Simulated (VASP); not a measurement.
# Hf2ZnB (a cell with a defect) in VASP: notebook

Runs on Hf2ZnB (a cell with a defect). Level: PBE. Tasks: single point, molecular dynamics.

All numbers are computed with VASP 6.6.1; they aren't measurements. Logs are shortened: lines on timing, memory, paths and dates and some standing lists are left out, and cuts for length are marked.

### Step 1. Starting point

The cell holds a defect, 4 atoms: a = 5.757 Å, b = 3.393 Å, c = 3.393 Å, α = 61.01°, β = 74.09°, γ = 91.31°.

The cell was built by a generator and needn't be a form met in nature.

### Step 2. Single point, PBE

The input, INCAR:

```
ALGO = Normal
EDIFF = 1E-6
ENCUT = 520
GGA = PE
ISIF = 2
ISMEAR = 0
LASPH = True
LCHARG = True
LELF = True
LREAL = False
LVHAR = True
LWAVE = False
NBANDS = 26
NELM = 60
PREC = Accurate
SIGMA = 0.1
```

The input, KPOINTS:

```
k-points
0
Gamma
  3 5 5
```

The input, POSCAR:

```
Hf2ZnB
1.0
   -2.3915650000      4.7061410000      2.2976860000
    2.4044320000     -0.0417910000      2.3941350000
    2.4112260000      2.3871930000     -0.0485840000
Hf Zn B
2 1 1
Direct
    0.2643042647      0.7332785812      0.5001054830
    0.7524546799      0.2286750454      0.5263155258
    0.0261522573      0.0099684598      0.9972936338
    0.5089332375      0.4856494578     -0.0233587308
```

Potentials or basis: VASP PAW PBE potentials, release 64 (Hf_pv, Zn, B).

Command:

```bash
$ cat potpaw_PBE.64/Hf_pv/POTCAR potpaw_PBE.64/Zn/POTCAR potpaw_PBE.64/B/POTCAR > POTCAR
$ mpirun -np 1 vasp_std > vasp.out
```

OUTCAR:

```text
EDIFF = 1E-6
   ENCUT = 520
   GGA = PE
   ISIF = 2
   ISMEAR = 0
   LASPH = True
   LREAL = False
   NELM = 60
   PREC = Accurate

 ion  position               nearest neighbor table
   1  0.264  0.733  0.500-   4 2.30   3 2.31   3 2.34   4 2.39   3 2.44   4 2.44   2 3.29   2 3.31
                             2 3.32   2 3.33   2 3.43   2 3.48
   2  0.752  0.229  0.526-   4 2.29   4 2.36   3 2.42   3 2.46   4 2.47   3 2.53   1 3.29   1 3.31
                             1 3.32   1 3.33   1 3.43   1 3.48
   3  0.026  0.010  0.997-   1 2.31   1 2.34   2 2.42   1 2.44   2 2.46   2 2.53
   4  0.509  0.486  0.977-   2 2.29   1 2.30   2 2.36   1 2.39   1 2.44   2 2.47

  LATTYP: Found a triclinic cell.
 ALAT       =     3.3933849837
 B/A-ratio  =     2.0003991080
 C/A-ratio  =     0.9999939419
 COS(alpha) =     0.0040910400
 COS(beta)  =     0.4847201952
 COS(gamma) =     0.5249615499

  Lattice vectors:

 A1 = (  -2.4112260000,  -2.3871930000,   0.0485840000)
 A2 = (  -4.8095850000,  -0.1100360000,   4.7889890000)
 A3 = (  -2.4044320000,   0.0417910000,  -2.3941350000)

Analysis of symmetry for initial positions (statically):
=====================================================================
 Subroutine PRICEL returns:
 Original cell was already a primitive cell.

 Routine SETGRP: Setting up the symmetry group for a
 triclinic supercell.

 Subroutine GETGRP returns: Found  1 space group operations
 (whereof  1 operations were pure point group operations)
 out of a pool of  2 trial point group operations.

The static configuration has the point symmetry C_1 .

Analysis of symmetry for dynamics (positions and initial velocities):
=====================================================================
 Subroutine PRICEL returns:
 Original cell was already a primitive cell.

 Routine SETGRP: Setting up the symmetry group for a
 triclinic supercell.

 Subroutine GETGRP returns: Found  1 space group operations
 (whereof  1 operations were pure point group operations)
 out of a pool of  2 trial point group operations.

The dynamic configuration has the point symmetry C_1 .

 Subroutine INISYM returns: Found  1 space group operations
 (whereof  1 operations are pure point group operations),
 and found     1 'primitive' translations

----------------------------------------------------------------------------------------

                                     Primitive cell

  volume of cell :      54.8008

  direct lattice vectors                    reciprocal lattice vectors
    -2.391565000  4.706141000  2.297686000    -0.104254487  0.107473153  0.106578883
     2.404432000 -0.041791000  2.394135000     0.104262354 -0.098977495  0.311248902
     2.411226000  2.387193000 -0.048584000     0.207353801  0.205295433 -0.204662065

  length of vectors
     5.757317710  3.393364426  3.393384984     0.183789377  0.342845537  0.356410402

  position of ions in fractional coordinates (direct lattice)
     0.264304265  0.733278581  0.500105483
     0.752454680  0.228675045  0.526315526
     0.026152257  0.009968460  0.997293634
     0.508933238  0.485649458  0.976641269

  ion indices of the primitive-cell ions
   primitive index   ion index
                 1           1
                 2           2
                 3           3
                 4           4

----------------------------------------------------------------------------------------

 KPOINTS: k-points

Automatic generation of k-mesh.
 Grid dimensions read from file:
 generate k-points for:    3    5    5

 Generating k-lattice:

  Cartesian coordinates                     Fractional coordinates (reciprocal lattice)
    -0.034751496  0.035824384  0.035526294     0.333333333  0.000000000  0.000000000
     0.020852471 -0.019795499  0.062249780    -0.000000000  0.200000000 -0.000000000
     0.041470760  0.041059087 -0.040932413     0.000000000  0.000000000  0.200000000

  Length of vectors
     0.061263126  0.068569107  0.071282080

  Shift w.r.t. Gamma in fractional coordinates (k-lattice)
     0.000000000  0.000000000  0.000000000

 Subroutine IBZKPT returns following result:
 ===========================================

 Found     38 irreducible k-points:

 Following reciprocal coordinates:
            Coordinates               Weight
  0.000000  0.000000  0.000000      1.000000
  0.333333  0.000000  0.000000      2.000000
  0.000000  0.200000 -0.000000      2.000000
  0.333333  0.200000  0.000000      2.000000
 -0.333333  0.200000 -0.000000      2.000000
  0.000000  0.400000 -0.000000      2.000000
[... 16 lines left out ...]
 -0.333333 -0.200000  0.200000      2.000000
 -0.000000  0.000000  0.400000      2.000000
 [... further k-points ...]
   k-points           NKPTS =     38   k-points in BZ     NKDIM =     38   number of bands    NBANDS=     26
   number of dos      NEDOS =    301   number of ions     NIONS =      4
   total plane-waves  NPLWV =  37632
   dimension x,y,z NGX =    48 NGY =   28 NGZ =   28
   dimension x,y,z NGXF=    96 NGYF=   56 NGZF=   56
   ions per type =               2   1   1
   NGX,Y,Z   is equivalent  to a cutoff of  13.86, 13.72, 13.72 a.u.
   NGXF,Y,Z  is equivalent  to a cutoff of  27.72, 27.44, 27.44 a.u.
 SYSTEM =  unknown system
   PREC   = accura    normal or accurate (medium, high low for compatibility)
   ISTART =      0    job   : 0-new  1-cont  2-samecut
   ICHARG =      2    charge: 1-file 2-atom 10-const
   ISPIN  =      1    spin polarized calculation?
   LNONCOLLINEAR =      F non collinear calculations
   LSORBIT =      F    spin-orbit coupling
   LASPH  =      T    aspherical Exc in radial PAW
   ENCUT  =  520.0 eV  38.22 Ry    6.18 a.u.  10.70  6.31  6.31*2*pi/ulx,y,z
   NELM   =     60;   NELMIN=  2; NELMDL= -5     # of ELM steps
   EDIFF  = 0.1E-05   stopping-criterion for ELM
   LREAL  =      F    real-space projection
   EDIFFG = 0.1E-04   stopping-criterion for IOM
   NSW    =      0    number of steps for IOM
   IBRION =     -1    ionic relax: 0-MD 1-quasi-New 2-CG
   NFREE  =      0    steps in history (QN), initial steepest desc. (CG)
   ISIF   =      2    stress and relaxation
   ISYM   =      2    0-nonsym 1-usesym 2-fastsym
   POTIM  = 0.5000    time-step for ionic-motion
   TEBEG  =    0.0;   TEEND  =   0.0 temperature during run
   PSTRESS=    0.0 pullay stress
   NELECT =      35.0000    total number of electrons
   NUPDOWN=      -1.0000    fix difference up-down
   EMIN   =  10.00;   EMAX   =-10.00  energy-range for DOS
   EFERMI =   0.00;   METHOD = LEGACY
   ISMEAR =     0;   SIGMA  =   0.10  broadening in eV -4-tet -1-fermi 0-gaus
   EFERMI_NEDOS =   21; number of points for ismear=-14 and -15
   IALGO  =     38    algorithm
   IMIX   =      4    mixing-type and parameters
     AMIX     =   0.40;   BMIX     =  1.00
     AMIX_MAG =   1.60;   BMIX_MAG =  1.00
  volume/ion in A,a.u.               =      13.70        92.45
  Fermi-wavevector in a.u.,A,eV,Ry     =   1.409836  2.664203 27.043436  1.987636
  Thomas-Fermi vector in A             =   2.531851
   LORBIT       =      0    0 simple, 1 ext, 2 COOP (PROOUT), +10 PAW based schemes
   GGA     = PE    functional components
   LHFCALC =     F    Hartree Fock is set to
   AEXX    =    0.0000 exact exchange contribution
   IVDW    =     0    specifies the selected vdW correction
   LEPSILON=     F    determine dielectric tensor
   LRPA    =     F    only Hartree local field effects (RPA)
 non-spin polarized calculation
 Gauss-broadening in eV      SIGMA  =   0.10
  energy-cutoff  :      520.00
  volume of cell :       54.80
 maximum number of plane-waves:      1486
 NGX is ok and might be reduce to    48
   NGX = 21   NGY = 13   NGZ = 13

 number of electron      35.0000002 magnetization

 Free energy of the ion-electron system (eV)
  ---------------------------------------------------
  ext. energy  EPLUGINS =         0.00000000
  ---------------------------------------------------
  free energy    TOTEN  =       -25.80416709 eV

  energy without entropy =      -25.79323503  energy(sigma->0) =      -25.79870106

 E-fermi :   5.2468     XC(G=0): -12.3904

 val. band max:        5.2295129093   @ k =  -0.0000   0.2000   0.4000
 cond. band min:       5.2633514658   @ k =   0.3333  -0.2000   0.4000
 fundamental gap:      0.0338385566
 Fermi energy:         5.2467829213

 k-point     1 :       0.0000    0.0000    0.0000
  band No.  band energies     occupation
      1     -24.5756      2.00000
      2     -24.1770      2.00000
      3     -24.1161      2.00000
      4     -24.0941      2.00000
      5     -24.0152      2.00000
      6     -24.0052      2.00000
[... 18 lines left out ...]
     25      10.9710      0.00000
     26      11.5975      0.00000

 k-point     2 :       0.3333    0.0000    0.0000
  band No.  band energies     occupation
      1     -24.4449      2.00000
      2     -24.1728      2.00000
      3     -24.1484      2.00000
      4     -24.1201      2.00000
      5     -24.0853      2.00000
      6     -24.0241      2.00000
[... 18 lines left out ...]
     25      10.8778      0.00000
     26      13.5428      0.00000

 k-point     3 :       0.0000    0.2000   -0.0000
  band No.  band energies     occupation
      1     -24.5041      2.00000
      2     -24.2707      2.00000
      3     -24.2179      2.00000
      4     -24.1510      2.00000
      5     -24.0672      2.00000
      6     -24.0467      2.00000
[... 18 lines left out ...]
     25      11.7491      0.00000
     26      12.8437      0.00000

 k-point     4 :       0.3333    0.2000    0.0000
  band No.  band energies     occupation
      1     -24.4080      2.00000
      2     -24.2924      2.00000
      3     -24.2173      2.00000
      4     -24.1645      2.00000
      5     -24.1140      2.00000
      6     -24.0682      2.00000
[... 18 lines left out ...]
     25      12.4196      0.00000
     26      12.9862      0.00000

 k-point     5 :      -0.3333    0.2000   -0.0000
  band No.  band energies     occupation
      1     -24.4713      2.00000
      2     -24.2903      2.00000
      3     -24.2246      2.00000
      4     -24.1509      2.00000
      5     -24.0733      2.00000
      6     -24.0494      2.00000
[... 18 lines left out ...]
     25      11.9288      0.00000
     26      13.8185      0.00000

 k-point     6 :       0.0000    0.4000   -0.0000
  band No.  band energies     occupation
      1     -24.4462      2.00000
      2     -24.4301      2.00000
      3     -24.3363      2.00000
      4     -24.1901      2.00000
      5     -24.1671      2.00000
      6     -24.1162      2.00000
[... 427 lines left out ...]
 k-point    21 :      -0.0000   -0.2000    0.2000
  band No.  band energies     occupation
      1     -24.4589      2.00000
      2     -24.4110      2.00000
      3     -24.3144      2.00000
      4     -24.1946      2.00000
      5     -24.1261      2.00000
      6     -24.0953      2.00000
[... 18 lines left out ...]
     25      12.1851      0.00000
     26      12.9384      0.00000

 k-point    22 :       0.3333   -0.2000    0.2000
  band No.  band energies     occupation
      1     -24.4407      2.00000
      2     -24.3939      2.00000
      3     -24.3549      2.00000
      4     -24.2029      2.00000
      5     -24.1325      2.00000
      6     -24.0756      2.00000
[... 18 lines left out ...]
     25      12.1740      0.00000
     26      12.9088      0.00000

 k-point    23 :      -0.3333   -0.2000    0.2000
  band No.  band energies     occupation
      1     -24.4725      2.00000
      2     -24.4355      2.00000
      3     -24.2340      2.00000
      4     -24.1823      2.00000
      5     -24.1682      2.00000
      6     -24.1078      2.00000
[... 18 lines left out ...]
     25      11.8642      0.00000
     26      13.7369      0.00000

 k-point    24 :      -0.0000    0.0000    0.4000
  band No.  band energies     occupation
      1     -24.5306      2.00000
      2     -24.5243      2.00000
      3     -24.2517      2.00000
      4     -24.2001      2.00000
      5     -24.0921      2.00000
      6     -24.0785      2.00000
[... 18 lines left out ...]
     25      11.9036      0.00000
     26      11.9768      0.00000

 [... further k-points ...]

------------------------ aborting loop because EDIFF is reached ----------------------------------------

  FORCE on cell =-STRESS in cart. coord.  units (eV):
  Direction    XX          YY          ZZ          XY          YZ          ZX
  --------------------------------------------------------------------------------------
  -------------------------------------------------------------------------------------
  Total       13.0335291     15.9478281     14.8063750      0.4457951     -0.7388580      0.1393748
  in kB      381.0531081    466.2566373    432.8846914     13.0334323    -21.6015279      4.0748145
  external PRESSURE =     426.7314789 kB  Pullay stress =       0.0000000 kB

 VOLUME and BASIS-vectors are now :
 -----------------------------------------------------------------------------
  energy-cutoff  :      520.00
  volume of cell :       54.80
      direct lattice vectors                 reciprocal lattice vectors
    -2.391565000  4.706141000  2.297686000    -0.104254487  0.107473153  0.106578883
     2.404432000 -0.041791000  2.394135000     0.104262354 -0.098977495  0.311248902
     2.411226000  2.387193000 -0.048584000     0.207353801  0.205295433 -0.204662065

 POSITION                                       TOTAL-FORCE (eV/Angst)
 -----------------------------------------------------------------------------------
      2.33689      2.40706      2.33856        -3.168196      3.282038      4.116970
      0.01936      4.78802      2.25081         2.148796     -3.434656     -2.246787
      2.36612      2.50339      0.03550         0.287705     -0.673122     -1.734386
      2.30547      4.70625      2.28463         0.731695      0.825740     -0.135798
 -----------------------------------------------------------------------------------
    total drift:                               -0.000104      0.000065      0.000329

  FREE ENERGIE OF THE ION-ELECTRON SYSTEM (eV)
  ---------------------------------------------------
  free  energy   TOTEN  =       -25.8041670949 eV

  energy  without entropy=      -25.7932350257  energy(sigma->0) =      -25.79870106
```

Run time: 37 s. Hardware: 1 thread of Intel Xeon Platinum 8488C (Sapphire Rapids), shared host; peak memory 0.22 GiB.

Results:

| Quantity | Value |
| --- | --- |
| Free energy | -25.8042 eV |
| Pressure | 42.7 GPa |
| Largest force | 6.145 eV/Å |
| Band gap on the k mesh | none (metal or under the smearing width) |

Forces in eV/Å, atoms in the order of the input:
```
Hf  -3.168  3.282  4.117
Hf   2.149 -3.435 -2.247
Zn   0.288 -0.673 -1.734
B    0.732  0.826 -0.136
```

Stress tensor (GPa, compression positive):
```
38.11  1.30  0.41
 1.30 46.63 -2.16
 0.41 -2.16 43.29
```

Caveat: the k mesh is coarse (spacing up to 0.45 Å⁻¹), so the values aren't converged; the pressure on the cell as given is tens of GPa. The run has no spin-orbit coupling, so splittings on Hf are missing.

### Step 3. Single point, PBE

The input, INCAR:

```
  PREC = Accurate
  ENCUT = 520
  EDIFF = 1E-6
  ISMEAR = 0
  SIGMA = 0.1
  LREAL = F
  LASPH = T
  NELM = 100
  ALGO = Normal
  ISIF = 2
  LWAVE = F
  LCHARG = F
  GGA = PE
  NBANDS = 26
```

The input, KPOINTS:

```
Automatic mesh
0
Gamma
  3 5 5
```

The input, POSCAR:

```
Hf2ZnB
1.0
   -2.3915650000      4.7061410000      2.2976860000
    2.4044320000     -0.0417910000      2.3941350000
    2.4112260000      2.3871930000     -0.0485840000
Hf Zn B
2 1 1
Direct
    0.2676070472      0.7409218857      0.5096736501
    0.7488221938      0.2307514933      0.5157561653
    0.0259765757     -0.0170828094      1.0068430429
    0.5154366415      0.4887734578     -0.0647497626
```

Potentials or basis: VASP PAW PBE potentials, release 64 (Hf_pv, Zn, B).

Command:

```bash
$ cat potpaw_PBE.64/Hf_pv/POTCAR potpaw_PBE.64/Zn/POTCAR potpaw_PBE.64/B/POTCAR > POTCAR
$ mpirun -np 1 vasp_std > vasp.out
```

OUTCAR:

```text
PREC = Accurate
   ENCUT = 520
   EDIFF = 1E-6
   ISMEAR = 0
   LREAL = F
   LASPH = T
   NELM = 100
   ISIF = 2
   GGA = PE

 ion  position               nearest neighbor table
   1  0.268  0.741  0.510-   4 2.20   3 2.35   3 2.36   3 2.40   4 2.41   4 2.59   2 3.21   2 3.30
                             2 3.32   2 3.41   2 3.45   2 3.47
   2  0.749  0.231  0.516-   4 2.19   4 2.34   3 2.46   3 2.49   3 2.49   4 2.51   1 3.21   1 3.30
                             1 3.32   1 3.41   1 3.45   1 3.47
   3  0.026  0.983  0.007-   1 2.35   1 2.36   1 2.40   2 2.46   2 2.49   2 2.49
[... 905 lines left out ...]
  --------------------------------------------------------------------------------------
  -------------------------------------------------------------------------------------
  Total       14.9021437     15.7904819     13.8065483     -0.3244743      0.1553309      0.2595484
  in kB      435.6846182    461.6564050    403.6533860     -9.4864512      4.5413122      7.5882528
  external PRESSURE =     433.6648031 kB  Pullay stress =       0.0000000 kB

 VOLUME and BASIS-vectors are now :
 -----------------------------------------------------------------------------
  energy-cutoff  :      520.00
  volume of cell :       54.80
      direct lattice vectors                 reciprocal lattice vectors
    -2.391565000  4.706141000  2.297686000    -0.104254487  0.107473153  0.106578883
     2.404432000 -0.041791000  2.394135000     0.104262354 -0.098977495  0.311248902
     2.411226000  2.387193000 -0.048584000     0.207353801  0.205295433 -0.204662065

 POSITION                                       TOTAL-FORCE (eV/Angst)
 -----------------------------------------------------------------------------------
      2.37044      2.44512      2.36398        -4.042738      2.099986      3.010819
      0.00757      4.74563      2.24795         1.154714     -2.662298     -2.275675
      2.31773      0.09751      2.41259         1.094869     -1.068904     -0.530481
      2.19762      4.63791      2.30906         1.793155      1.631217     -0.204662
 -----------------------------------------------------------------------------------
    total drift:                                0.000030     -0.000641     -0.000287

  FREE ENERGIE OF THE ION-ELECTRON SYSTEM (eV)
  ---------------------------------------------------
  free  energy   TOTEN  =       -25.7916898002 eV

  energy  without entropy=      -25.7801893116  energy(sigma->0) =      -25.78593956
```

stdout:

```text
POSCAR found type information on POSCAR HfZnB
 POSCAR found :  3 types and       4 ions
 scaLAPACK will be used
 LDA part: xc-table for (Slater+PW92), standard interpolation
 POSCAR, INCAR and KPOINTS ok, starting setup
 FFT: planning ... GRIDC
 FFT: planning ... GRID_SOFT
 FFT: planning ... GRID
 WAVECAR not read
 entering main loop
```

Run time: 46 s. Hardware: 1 thread of Intel Xeon Platinum 8488C (Sapphire Rapids), shared host; peak memory 0.22 GiB.

Results:

```yaml
Free_energy: -25.7917 eV
Pressure: 43.4 GPa
Largest_force: 5.461 eV/Å
Band_gap_on_the_k_mesh: none (metal or under the smearing width)
```

Forces on the atoms (eV/Å):
```
Hf  -4.043  2.100  3.011
Hf   1.155 -2.662 -2.276
Zn   1.095 -1.069 -0.530
B    1.793  1.631 -0.205
```

Caveat: the k mesh is coarse (spacing up to 0.45 Å⁻¹), so the values aren't converged; the pressure on the cell as given is tens of GPa. Spin-orbit coupling is left out, which matters for the levels of Hf.

[end of part 1 of 2]
